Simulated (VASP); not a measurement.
Level of theory: PBE GGA with D3 dispersion (Becke-Johnson damping), VASP's PBE PAW potentials (set 64) (plane waves; VASP).

The input files of a VASP run:

### INCAR
```
# general
SYSTEM  = Au slab of WSe2/Au
PREC    = Normal
ENCUT   = 350   # plane-wave cut-off (eV)
LREAL   = Auto   # projection in real space or not
LASPH   = .TRUE.   # aspherical one-centre terms
SYMPREC = 1E-4

# electronic loop
EDIFF   = 1E-5   # SCF stop (eV)
NELM    = 100   # most electronic steps
NELMIN  = 4
ALGO    = Normal
LMAXMIX = 6   # l cut-off of mixed one-centre charges

# smearing
ISMEAR  = 1   # Methfessel-Paxton
SIGMA   = 0.1   # width (eV)

# functional
GGA     = PE   # PBE
IVDW    = 12   # D3, Becke-Johnson

# ions
IBRION  = 2
NSW     = 70   # most ionic steps
ISIF    = 2
EDIFFG  = -0.03   # ionic stop

# output
LWAVE   = .TRUE.
LCHARG  = .FALSE.

# other
LDIPOL  = .TRUE.
IDIPOL  = 3
DIPOL   = 0.5 0.5 0.5
```

**POSCAR**
```
Au slab of WSe2/Au
1
    5.6811260000     0.0000000000     0.0000000000
   -2.8405630000     4.9200000000     0.0000000000
    0.0000000000     0.0000000000    22.0667670000
Au
16
Direct
  0.0000000000   0.0000000000   0.3398780000
  0.3333330000   0.1666670000   0.4466260000
  0.1666670000   0.3333330000   0.5533740000
  0.0000000000   0.0000000000   0.6601220000
  0.0000000000   0.5000000000   0.3398780000
  0.3333330000   0.6666670000   0.4466260000
  0.1666670000   0.8333330000   0.5533740000
  0.0000000000   0.5000000000   0.6601220000
  0.5000000000   0.0000000000   0.3398780000
  0.8333330000   0.1666670000   0.4466260000
  0.6666670000   0.3333330000   0.5533740000
  0.5000000000   0.0000000000   0.6601220000
  0.5000000000   0.5000000000   0.3398780000
  0.8333330000   0.6666670000   0.4466260000
  0.6666670000   0.8333330000   0.5533740000
  0.5000000000   0.5000000000   0.6601220000
```

KPOINTS:
```
K-points
0
Gamma
5 5 1
```

POTCAR, in this order: Au (PBE.64 set). Program: vasp_std.

The resulting files:

OUTCAR:
```
 ion  position               nearest neighbor table
   1  0.000  0.000  0.340-   9 2.84   9 2.84  13 2.84   5 2.84   5 2.84  13 2.84   2 2.87  14 2.87
                            10 2.87
   2  0.333  0.167  0.447-  10 2.84  10 2.84  14 2.84   6 2.84   6 2.84  14 2.84   3 2.87   1 2.87
                            13 2.87   9 2.87  11 2.87   7 2.87
   3  0.167  0.333  0.553-  11 2.84  11 2.84  15 2.84   7 2.84   7 2.84  15 2.84   2 2.87  16 2.87
                             4 2.87   8 2.87  10 2.87   6 2.87
   4  0.000  0.000  0.660-  12 2.84  12 2.84  16 2.84   8 2.84   8 2.84  16 2.84  15 2.87   3 2.87
                             7 2.87
   5  0.000  0.500  0.340-  13 2.84  13 2.84   1 2.84   1 2.84   9 2.84   9 2.84   6 2.87  10 2.87
                            14 2.87
   6  0.333  0.667  0.447-  14 2.84  14 2.84   2 2.84   2 2.84  10 2.84  10 2.84   7 2.87   5 2.87
                             9 2.87  13 2.87  15 2.87   3 2.87
   7  0.167  0.833  0.553-  15 2.84  15 2.84   3 2.84   3 2.84  11 2.84  11 2.84   6 2.87  12 2.87
                             8 2.87   4 2.87  14 2.87   2 2.87
   8  0.000  0.500  0.660-  16 2.84  16 2.84   4 2.84   4 2.84  12 2.84  12 2.84  11 2.87   7 2.87
                             3 2.87
   9  0.500  0.000  0.340-   1 2.84   1 2.84  13 2.84  13 2.84   5 2.84   5 2.84  10 2.87   6 2.87
                             2 2.87
  10  0.833  0.167  0.447-   2 2.84   2 2.84  14 2.84  14 2.84   6 2.84   6 2.84  11 2.87   9 2.87
                             5 2.87   1 2.87   3 2.87  15 2.87
  11  0.667  0.333  0.553-   3 2.84   3 2.84  15 2.84  15 2.84   7 2.84   7 2.84  10 2.87   8 2.87
                            12 2.87  16 2.87   2 2.87  14 2.87
  12  0.500  0.000  0.660-   4 2.84   4 2.84  16 2.84  16 2.84   8 2.84   8 2.84   7 2.87  11 2.87
                            15 2.87
  13  0.500  0.500  0.340-   5 2.84   5 2.84   9 2.84   9 2.84   1 2.84   1 2.84  14 2.87   2 2.87
                             6 2.87
  14  0.833  0.667  0.447-   6 2.84   6 2.84  10 2.84  10 2.84   2 2.84   2 2.84  15 2.87  13 2.87
                             1 2.87   5 2.87   7 2.87  11 2.87
  15  0.667  0.833  0.553-   7 2.84   7 2.84  11 2.84  11 2.84   3 2.84   3 2.84  14 2.87   4 2.87
                            16 2.87  12 2.87   6 2.87  10 2.87
  16  0.500  0.500  0.660-   8 2.84   8 2.84  12 2.84  12 2.84   4 2.84   4 2.84   3 2.87  15 2.87
                            11 2.87
  LATTYP: Found a hexagonal cell.
 ALAT       =     5.6811260000
 C/A-ratio  =     3.8842241837
 Subroutine PRICEL returns following result:
  LATTYP: Found a hexagonal cell.
 ALAT       =     2.8405630000
 C/A-ratio  =     7.7684483675
...
```

**OSZICAR**
```
...
DAV:   3    -0.513303210084E+02   -0.56031E+02   -0.53744E+02  1180   0.573E+01
DAV:   4    -0.526848476787E+02   -0.13545E+01   -0.13483E+01  1324   0.899E+00
DAV:   5    -0.527254677289E+02   -0.40620E-01   -0.40571E-01  1228   0.150E+00    0.359E+01
DAV:   6    -0.486351477126E+02    0.40903E+01   -0.12215E+01  1074   0.142E+01    0.250E+01
DAV:   7    -0.488729707719E+02   -0.23782E+00   -0.36256E+00  1085   0.142E+01    0.807E+00
DAV:   8    -0.483128809011E+02    0.56009E+00   -0.18894E+00  1094   0.137E+01    0.376E+00
DAV:   9    -0.482680023626E+02    0.44879E-01   -0.22656E-01  1086   0.278E+00    0.690E-01
DAV:  10    -0.482667164553E+02    0.12859E-02   -0.19438E-02  1217   0.458E-01    0.389E-01
DAV:  11    -0.482665933764E+02    0.12308E-03   -0.99713E-04  1150   0.990E-02    0.229E-01
DAV:  12    -0.482670344864E+02   -0.44111E-03   -0.19073E-03  1071   0.234E-01    0.635E-02
DAV:  13    -0.482671435887E+02   -0.10910E-03   -0.99765E-05  1137   0.443E-02    0.295E-02
DAV:  14    -0.482675709363E+02   -0.42735E-03   -0.80778E-05   878   0.182E-02    0.990E-03
DAV:  15    -0.482677118557E+02   -0.14092E-03   -0.13081E-05   728   0.124E-02    0.657E-03
DAV:  16    -0.482678515358E+02   -0.13968E-03   -0.20763E-05   743   0.102E-02    0.893E-03
DAV:  17    -0.482679481133E+02   -0.96578E-04   -0.33057E-05   759   0.117E-02    0.169E-03
DAV:  18    -0.482679557712E+02   -0.76579E-05   -0.18340E-06   663   0.355E-03
   1 F= -.56621773E+02 E0= -.56611119E+02  d E =-.566218E+02
       N       E                     dE             d eps       ncg     rms          rms(c)
DAV:   1    -0.483812626406E+02   -0.11331E+00   -0.54706E+01  1050   0.190E+01    0.965E-01
DAV:   2    -0.484354803727E+02   -0.54218E-01   -0.57973E-01  1086   0.294E+00    0.842E-01
DAV:   3    -0.484303620619E+02    0.51183E-02   -0.28996E-02  1085   0.848E-01    0.494E-01
DAV:   4    -0.484282001020E+02    0.21620E-02   -0.13269E-02  1127   0.353E-01    0.251E-01
DAV:   5    -0.484284054858E+02   -0.20538E-03   -0.23026E-03  1086   0.140E-01    0.954E-02
DAV:   6    -0.484280394565E+02    0.36603E-03   -0.13234E-03  1061   0.123E-01    0.367E-02
DAV:   7    -0.484280235163E+02    0.15940E-04   -0.14148E-04  1129   0.508E-02    0.116E-02
DAV:   8    -0.484280279241E+02   -0.44078E-05   -0.12235E-05   623   0.141E-02
   2 F= -.56749343E+02 E0= -.56742574E+02  d E =-.127570E+00
       N       E                     dE             d eps       ncg     rms          rms(c)
DAV:   1    -0.484534778135E+02   -0.25454E-01   -0.60496E+01  1050   0.199E+01    0.841E-01
DAV:   2    -0.485131706418E+02   -0.59693E-01   -0.62787E-01  1112   0.298E+00    0.752E-01
DAV:   3    -0.485090486658E+02    0.41220E-02   -0.24248E-02  1087   0.638E-01    0.472E-01
DAV:   4    -0.485065546266E+02    0.24940E-02   -0.11042E-02  1087   0.329E-01    0.260E-01
DAV:   5    -0.485067330276E+02   -0.17840E-03   -0.29084E-03  1087   0.162E-01    0.925E-02
DAV:   6    -0.485064193598E+02    0.31367E-03   -0.10217E-03  1054   0.920E-02    0.318E-02
DAV:   7    -0.485064071031E+02    0.12257E-04   -0.12571E-04  1113   0.364E-02    0.121E-02
DAV:   8    -0.485064145586E+02   -0.74555E-05   -0.79245E-06   623   0.138E-02
   3 F= -.56793177E+02 E0= -.56789837E+02  d E =-.171404E+00
       N       E                     dE             d eps       ncg     rms          rms(c)
DAV:   1    -0.486096857874E+02   -0.10328E+00   -0.78535E+01  1050   0.226E+01    0.113E+00
DAV:   2    -0.486829858098E+02   -0.73300E-01   -0.73401E-01  1111   0.315E+00    0.713E-01
DAV:   3    -0.486776682268E+02    0.53176E-02   -0.28620E-02  1142   0.615E-01    0.548E-01
DAV:   4    -0.486764357610E+02    0.12325E-02   -0.14884E-02  1111   0.467E-01    0.157E-01
DAV:   5    -0.486758402009E+02    0.59556E-03   -0.15891E-03  1078   0.159E-01    0.537E-02
DAV:   6    -0.486757849533E+02    0.55248E-04   -0.21400E-04  1201   0.422E-02    0.251E-02
DAV:   7    -0.486757727017E+02    0.12252E-04   -0.53291E-05   967   0.228E-02    0.473E-03
DAV:   8    -0.486757741205E+02   -0.14188E-05   -0.41044E-06   581   0.101E-02
   4 F= -.56903236E+02 E0= -.56902328E+02  d E =-.110060E+00
       N       E                     dE             d eps       ncg     rms          rms(c)
DAV:   1    -0.485644787346E+02    0.11129E+00   -0.52405E+02  1050   0.591E+01    0.255E+00
DAV:   2    -0.490262544756E+02   -0.46178E+00   -0.46930E+00  1102   0.802E+00    0.173E+00
DAV:   3    -0.489940053516E+02    0.32249E-01   -0.17093E-01  1140   0.165E+00    0.147E+00
DAV:   4    -0.489770862407E+02    0.16919E-01   -0.64710E-02  1143   0.105E+00    0.389E-01
DAV:   5    -0.489767096088E+02    0.37663E-03   -0.58727E-03  1110   0.293E-01    0.142E-01
DAV:   6    -0.489764941592E+02    0.21545E-03   -0.47748E-04  1135   0.138E-01    0.102E-01
DAV:   7    -0.489762727074E+02    0.22145E-03   -0.10498E-03  1076   0.959E-02    0.162E-02
DAV:   8    -0.489763001514E+02   -0.27444E-04   -0.28106E-05   790   0.250E-02    0.732E-03
DAV:   9    -0.489763302164E+02   -0.30065E-04   -0.54672E-06   667   0.724E-03    0.331E-03
DAV:  10    -0.489763529940E+02   -0.22778E-04   -0.27490E-06   667   0.388E-03    0.151E-03
DAV:  11    -0.489763679396E+02   -0.14946E-04   -0.23572E-06   675   0.327E-03    0.114E-03
DAV:  12    -0.489763767302E+02   -0.87906E-05   -0.21557E-06   668   0.199E-03
   5 F= -.57056130E+02 E0= -.57053294E+02  d E =-.262954E+00
       N       E                     dE             d eps       ncg     rms          rms(c)
DAV:   1    -0.476749017945E+02    0.13015E+01   -0.21980E+03  1050   0.125E+02    0.370E+00
DAV:   2    -0.493337294161E+02   -0.16588E+01   -0.16793E+01  1086   0.153E+01    0.397E+00
DAV:   3    -0.492820221289E+02    0.51707E-01   -0.38918E-01  1183   0.206E+00    0.309E+00
DAV:   4    -0.491784452215E+02    0.10358E+00   -0.28818E-01  1094   0.170E+00    0.120E+00
DAV:   5    -0.491783764170E+02    0.68805E-04   -0.30844E-02  1153   0.664E-01    0.632E-01
DAV:   6    -0.491797541744E+02   -0.13778E-02   -0.20046E-03  1182   0.168E-01    0.432E-01
DAV:   7    -0.491782128918E+02    0.15413E-02   -0.58763E-03  1102   0.280E-01    0.133E-01
DAV:   8    -0.491783187369E+02   -0.10585E-03   -0.22475E-04  1121   0.546E-02    0.378E-02
DAV:   9    -0.491783279581E+02   -0.92213E-05   -0.86760E-06   669   0.119E-02
   6 F= -.56980637E+02 E0= -.56983497E+02  d E =-.187461E+00
       N       E                     dE             d eps       ncg     rms          rms(c)
DAV:   1    -0.484235854563E+02    0.75473E+00   -0.82357E+02  1050   0.742E+01    0.339E+00
DAV:   2    -0.491873794485E+02   -0.76379E+00   -0.77618E+00  1101   0.102E+01    0.154E+00
DAV:   3    -0.491382660872E+02    0.49113E-01   -0.29548E-01  1135   0.196E+00    0.128E+00
DAV:   4    -0.491199020798E+02    0.18364E-01   -0.65381E-02  1109   0.110E+00    0.369E-01
DAV:   5    -0.491194709186E+02    0.43116E-03   -0.69987E-03  1143   0.325E-01    0.165E-01
DAV:   6    -0.491193083421E+02    0.16258E-03   -0.69533E-04  1143   0.886E-02    0.967E-02
DAV:   7    -0.491192708359E+02    0.37506E-04   -0.38371E-04  1086   0.657E-02    0.176E-02
DAV:   8    -0.491192820184E+02   -0.11182E-04   -0.14875E-05   751   0.219E-02    0.944E-03
DAV:   9    -0.491192851663E+02   -0.31479E-05   -0.47158E-06   639   0.722E-03
   7 F= -.57091731E+02 E0= -.57090818E+02  d E =-.298554E+00
       N       E                     dE             d eps       ncg     rms          rms(c)
DAV:   1    -0.491082086565E+02    0.11073E-01   -0.23191E+00  1051   0.387E+00    0.157E-01
DAV:   2    -0.491104208798E+02   -0.22122E-02   -0.22306E-02  1112   0.549E-01    0.101E-01
DAV:   3    -0.491102718573E+02    0.14902E-03   -0.76335E-04  1121   0.992E-02    0.800E-02
DAV:   4    -0.491102308246E+02    0.41033E-04   -0.31472E-04  1112   0.709E-02    0.208E-02
DAV:   5    -0.491102305352E+02    0.28941E-06   -0.17701E-05   664   0.258E-02
   8 F= -.57092073E+02 E0= -.57091420E+02  d E =-.298896E+00
```

File OUTCAR:
```
------------------------ aborting loop because EDIFF is reached ----------------------------------------
 Edisp (eV)   -7.98184
  FORCE on cell =-STRESS in cart. coord.  units (eV):
  Direction    XX          YY          ZZ          XY          YZ          ZX
  --------------------------------------------------------------------------------------
  Total     -10.33372   -10.33372    -1.23576     0.00000     0.00000     0.00000
  in kB     -26.84287   -26.84287    -3.21002     0.00000     0.00000     0.00000
  external pressure =      -18.97 kB  Pullay stress =        0.00 kB
  volume of cell :      616.79
      direct lattice vectors                 reciprocal lattice vectors
     5.681126000  0.000000000  0.000000000     0.176021444  0.101626016  0.000000000
    -2.840563000  4.920000000  0.000000000     0.000000000  0.203252033  0.000000000
     0.000000000  0.000000000 22.066767000     0.000000000  0.000000000  0.045317014
 POSITION                                       TOTAL-FORCE (eV/Angst)
 -----------------------------------------------------------------------------------
     -0.00000      0.00000      7.25424         0.000000     -0.000000     -0.009402
      1.42028      0.82000      9.79463         0.000000      0.000000      0.022951
      0.00000      1.64000     12.27213         0.000000     -0.000000     -0.022951
      0.00000      0.00000     14.81253         0.000000      0.000000      0.009402
     -1.42028      2.46000      7.25424        -0.000000     -0.000000     -0.009402
     -0.00000      3.28000      9.79463         0.000000     -0.000000      0.022951
     -1.42028      4.10000     12.27213         0.000000      0.000000     -0.022951
     -1.42028      2.46000     14.81253         0.000000     -0.000000      0.009402
      2.84056      0.00000      7.25424         0.000000      0.000000     -0.009402
      4.26084      0.82000      9.79463        -0.000000     -0.000000      0.022951
      2.84057      1.64000     12.27213        -0.000000     -0.000000     -0.022951
      2.84056      0.00000     14.81253         0.000000      0.000000      0.009402
      1.42028      2.46000      7.25424        -0.000000     -0.000000     -0.009402
      2.84056      3.28000      9.79463        -0.000000      0.000000      0.022951
      1.42028      4.10000     12.27213        -0.000000      0.000000     -0.022951
      1.42028      2.46000     14.81253        -0.000000     -0.000000      0.009402
 -----------------------------------------------------------------------------------
    total drift:                                0.000000      0.000000      0.000000
  FREE ENERGIE OF THE ION-ELECTRON SYSTEM (eV)
  ---------------------------------------------------
  free  energy   TOTEN  =       -57.0920728345 eV

  energy  without entropy=      -57.0901137599  energy(sigma->0) =      -57.09141981

 reached required accuracy - stopping structural energy minimisation
```
(Selected blocks of OUTCAR.)

CONTCAR:
```
Au slab of WSe2/Au
   1.00000000000000
     5.6811259999999999    0.0000000000000000    0.0000000000000000
    -2.8405629999999999    4.9199999999999999    0.0000000000000000
     0.0000000000000000    0.0000000000000000   22.0667669999999987
  Au
    16
Direct
     0.0000000000000000    0.0000000000000000    0.3287404251694967
     0.3333330000000032    0.1666669999999968    0.4438634935943928
     0.1666669999999968    0.3333330000000032    0.5561365064056073
     0.0000000000000000    0.0000000000000000    0.6712595748305032
     0.0000000000000000    0.5000000000000000    0.3287404251694967
     0.3333330000000032    0.6666669999999968    0.4438634935943928
     0.1666669999999968    0.8333330000000032    0.5561365064056073
     0.0000000000000000    0.5000000000000000    0.6712595748305032
     0.5000000000000000    0.0000000000000000    0.3287404251694967
     0.8333330000000032    0.1666669999999968    0.4438634935943928
     0.6666669999999968    0.3333330000000032    0.5561365064056073
     0.5000000000000000    0.0000000000000000    0.6712595748305032
     0.5000000000000000    0.5000000000000000    0.3287404251694967
     0.8333330000000032    0.6666669999999968    0.4438634935943928
     0.6666669999999968    0.8333330000000032    0.5561365064056073
     0.5000000000000000    0.5000000000000000    0.6712595748305032
```

### OUTCAR
```
 val. band max:        1.0593311861   @ k =   0.0000   0.0000   0.0000

 cond. band min:       1.1972181929   @ k =   0.0000   0.0000   0.0000


 Fermi energy:         1.1776118542

 k-point     1 :       0.0000    0.0000    0.0000
  band No.  band energies     occupation
      1      -8.1702      2.00000
      2      -7.0770      2.00000
      3      -6.1846      2.00000
      4      -6.1403      2.00000
      5      -5.8009      2.00000
      6      -5.8009      2.00000
      7      -5.8009      2.00000
      8      -5.7526      2.00000
      9      -5.7526      2.00000
     10      -5.7526      2.00000
     11      -5.2318      2.00000
     12      -5.2318      2.00000
     13      -5.2318      2.00000
     14      -5.0845      2.00000
     15      -5.0845      2.00000
     16      -5.0845      2.00000
     17      -4.9705      2.00000
     18      -4.9705      2.00000
     19      -4.9705      2.00000
     20      -4.2574      2.00000
     21      -4.2574      2.00000
     22      -4.2574      2.00000
     23      -3.8984      2.00000
     24      -3.8334      2.00000
     25      -3.8334      2.00000
     26      -3.8334      2.00000
     27      -3.6151      2.00000
     28      -3.6151      2.00000
     29      -3.6151      2.00000
     30      -3.5300      2.00000
     31      -3.5300      2.00000
     32      -3.5175      2.00000
     33      -3.4296      2.00000
     34      -3.4296      2.00000
     35      -2.9266      2.00000
     36      -2.9266      2.00000
     37      -2.9266      2.00000
     38      -2.8934      2.00000
     39      -2.8934      2.00000
     40      -2.8642      2.00000
     41      -2.8642      2.00000
     42      -2.5703      2.00000
     43      -2.4294      2.00000
     44      -2.4294      2.00000
     45      -2.4294      2.00000
     46      -2.1305      2.00000
     47      -2.1305      2.00000
     48      -2.1305      2.00000
     49      -2.0633      2.00000
     50      -2.0633      2.00000
     51      -2.0633      2.00000
...
```

Unless said otherwise, spin-orbit coupling is left out, though it shifts the bands of the heavy elements here.

The cell is a thin slab with vacuum, built from Au (fcc). Its in-plane lattice is matched to WSe2 and held fixed, with Au–Au distances in the plane (2.84 Å) shorter than in bulk gold. The relaxed layer spacings and the energy are therefore those of a strained slab, not of a free Au surface. The slab is a metal: the valence band maximum and conduction band minimum printed in OUTCAR are only levels below and above the Fermi energy on the coarse 5×5×1 mesh, not the edges of a real gap.
